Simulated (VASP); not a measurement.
Runs of VASP 6.6.1 on Ni5C2. The cell holds a slab with vacuum, 7 atoms: a = 2.492 Å, b = 2.492 Å, c = 23.086 Å, α = 90.00°, β = 90.00°, γ = 120.00°. The cell was built by a generator and needn't be a form met in nature.

```tsv
level	potentials or basis	gap on the mesh (eV)	moment (μB)	largest force (eV/Å)
PBE+D4	VASP PAW PBE potentials, release 64 (Ni, C)	none	2.96	1.10
PBE	VASP PAW PBE potentials, release 64 (Ni, C)	none	2.96	(a)
PBE+TS	VASP PAW PBE potentials, release 64 (Ni, C)	none	2.96	1.32
PBE+D3(BJ)	VASP PAW PBE potentials, release 64 (Ni, C)	none	2.96	1.10
LDA	VASP PAW LDA potentials, release 64 (Ni, C)	none	2.64	0.93
```

Alike in all rows: task single point; spin collinear, ferromagnetic start; cell as given; k mesh 12 × 12 × 1; cutoff (eV) 520; smearing fermi-dirac 0.05 eV.

Task: Estimate the missing entries.

Result: (a) 1.03.

Caveats: atom-pairwise D2, TS and ULG terms overbind metals (some runs).

A gap of «none» marks a metal or a gap under the smearing width.

Timing: 5 timed runs behind this (inputs of 7 atoms) took 9.9 to 11 min of wall time each (median 10 min), on one MPI rank of Intel Xeon Platinum 8488C (Sapphire Rapids). Among them: LDA single point, 9.9 min; PBE single point, 11 min. This isn't a like-for-like benchmark. The hosts were shared with other jobs.
